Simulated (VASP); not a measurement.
All values below come from PBEsol GGA, VASP's PBE PAW potentials (set 64) (plane waves; VASP 6.6.1).

A VASP calculation is set up with these files.

File KPOINTS:
```
Automatic
0
G
 9 9 9
```

INCAR:
```
# general
SYSTEM=CaSi2
PREC  =Accurate
ENCUT =400   # plane-wave cut-off (eV)
LREAL =F   # projection in real space or not
LASPH =T   # aspherical one-centre terms

# electronic loop
EDIFF =1E-6   # SCF stop (eV)
NELM  =100
ALGO  =Normal   # blocked Davidson

# smearing
ISMEAR=1
SIGMA =0.1

# functional
GGA   =PS

# ions
IBRION=2   # conjugate gradients
NSW   =60
ISIF  =3   # ions, shape and volume
EDIFFG=-0.02   # ionic stop

# output
LWAVE =F
LCHARG=F
```

POSCAR:
```
CaSi2
1
    1.9067759842     1.1008774100     5.2264129391
   -1.9067759842     1.1008774100     5.2264129391
    0.0000000000    -2.2017548199     5.2264129391
Ca Si
1 2
Direct
  1.0000000000   1.0000000000   1.0000000000
  0.8026871927   0.8026871927   0.8026871927
  0.1973128073   0.1973128073   0.1973128073
```

POTCAR, in this order: Ca_sv Si (PBE.64 set). Program: vasp_std.

The resulting files:

### OSZICAR
```
       N       E                     dE             d eps       ncg     rms          rms(c)
DAV:   1     0.809779571102E+02    0.80978E+02   -0.71558E+03  2210   0.102E+03
DAV:   2    -0.116075891525E+02   -0.92586E+02   -0.90243E+02  2535   0.246E+02
DAV:   3    -0.149981118251E+02   -0.33905E+01   -0.33306E+01  3610   0.428E+01
DAV:   4    -0.151030845085E+02   -0.10497E+00   -0.10487E+00  3136   0.687E+00
DAV:   5    -0.151058218822E+02   -0.27374E-02   -0.27372E-02  3401   0.976E-01    0.560E+00
DAV:   6    -0.149345323006E+02    0.17129E+00   -0.13324E-01  2818   0.223E+00    0.330E+00
DAV:   7    -0.148698348546E+02    0.64697E-01   -0.15311E-01  2949   0.271E+00    0.290E-01
DAV:   8    -0.148693001910E+02    0.53466E-03   -0.23142E-02  2841   0.814E-01    0.146E-01
DAV:   9    -0.148694390209E+02   -0.13883E-03   -0.21244E-03  2904   0.281E-01    0.752E-02
DAV:  10    -0.148694121754E+02    0.26845E-04   -0.42891E-04  2948   0.114E-01    0.175E-02
DAV:  11    -0.148694069343E+02    0.52411E-05   -0.74577E-05  3022   0.623E-02    0.182E-02
DAV:  12    -0.148694071997E+02   -0.26535E-06   -0.23256E-06  2622   0.111E-02
   1 F= -.14869407E+02 E0= -.14869187E+02  d E =-.148694E+02
       N       E                     dE             d eps       ncg     rms          rms(c)
DAV:   1    -0.148695272610E+02   -0.12033E-03   -0.20515E-03  2345   0.325E-01    0.252E-02
DAV:   2    -0.148695218175E+02    0.54434E-05   -0.90494E-05  3000   0.793E-02    0.132E-02
DAV:   3    -0.148695174055E+02    0.44121E-05   -0.14257E-05  3382   0.328E-02    0.360E-03
DAV:   4    -0.148695177285E+02   -0.32301E-06   -0.67673E-07  1872   0.706E-03
   2 F= -.14869518E+02 E0= -.14869295E+02  d E =-.110529E-03
```

OUTCAR:
```
------------------------ aborting loop because EDIFF is reached ----------------------------------------
  FORCE on cell =-STRESS in cart. coord.  units (eV):
  Direction    XX          YY          ZZ          XY          YZ          ZX
  --------------------------------------------------------------------------------------
  Total       -0.0031895     -0.0031895     -0.0166302     -0.0000000     -0.0000000     -0.0000000
  in kB       -0.0776578     -0.0776578     -0.4049139     -0.0000000     -0.0000000     -0.0000000
  external PRESSURE =      -0.1867432 kB  Pullay stress =       0.0000000 kB
  volume of cell :       65.80
      direct lattice vectors                 reciprocal lattice vectors
     1.906625599  1.100790585  5.225438651     0.262243411  0.151406334  0.063790498
    -1.906625599  1.100790585  5.225438651    -0.262243411  0.151406334  0.063790498
     0.000000000 -2.201581171  5.225438651     0.000000000 -0.302812667  0.063790498
  FREE ENERGIE OF THE ION-ELECTRON SYSTEM (eV)
  ---------------------------------------------------
  free  energy   TOTEN  =       -14.8695177285 eV

  energy  without entropy=      -14.8688489631  energy(sigma->0) =      -14.86929481

 reached required accuracy - stopping structural energy minimisation
```
(Selected blocks of OUTCAR.)

CONTCAR:
```
CaSi2
   1.00000000000000
     1.9066255993760437    1.1007905853329296    5.2254386513517375
    -1.9066255993760437    1.1007905853329296    5.2254386513517375
     0.0000000000000000   -2.2015811705658859    5.2254386513517410
  Ca              Si
     1     2
Direct
     1.0000000000000000    1.0000000000000000    1.0000000000000000
     0.8025651829123891    0.8025651829123891    0.8025651829123891
     0.1974348170876109    0.1974348170876109    0.1974348170876109
```

**OUTCAR**
```
 val. band max:        5.3204724790   @ k =  -0.3333  -0.3333   0.1111

 cond. band min:       5.3480967292   @ k =  -0.4444   0.1111   0.0000


 Fermi energy:         5.3260871417

 k-point     1 :       0.0000    0.0000    0.0000
  band No.  band energies     occupation
      1     -35.3940      2.00000
      2     -16.5386      2.00000
      3     -16.4626      2.00000
      4     -16.4626      2.00000
      5      -5.9670      2.00000
      6       1.0540      2.00000
      7       2.8954      2.00000
      8       4.3590      2.00000
      9       4.3590      2.00000
     10       7.3943      0.00000
     11       8.2933      0.00000
     12       8.2963      0.00000
     13       8.2971      0.00000

 k-point     2 :       0.1111   -0.0000    0.0000
  band No.  band energies     occupation
      1     -35.3922      2.00000
      2     -16.5353      2.00000
      3     -16.4821      2.00000
      4     -16.4670      2.00000
      5      -5.8094      2.00000
      6       1.0238      2.00000
      7       3.1044      2.00000
      8       3.4549      2.00000
      9       4.1032      2.00000
     10       7.6085      0.00000
     11       7.9371      0.00000
     12       8.0793      0.00000
     13       8.6425      0.00000

 k-point     3 :       0.2222   -0.0000    0.0000
  band No.  band energies     occupation
      1     -35.3879      2.00000
      2     -16.5310      2.00000
      3     -16.5269      2.00000
      4     -16.4782      2.00000
      5      -5.3480      2.00000
      6       0.7069      2.00000
      7       2.2742      2.00000
      8       3.5943      2.00000
      9       3.6117      2.00000
     10       6.7265     -0.00000
     11       7.2822     -0.00000
     12       8.3179      0.00000
     13       8.6851      0.00000

 k-point     4 :       0.3333    0.0000    0.0000
  band No.  band energies     occupation
      1     -35.3830      2.00000
      2     -16.5858      2.00000
      3     -16.5174      2.00000
...
```

The structure comes from a computed database's CaSi2 entry (R-3m); how it stands against other phases isn't given here. This run relaxes it. Symmetry was kept, so distortions that lower it aren't found. The start is the result of an earlier pass.
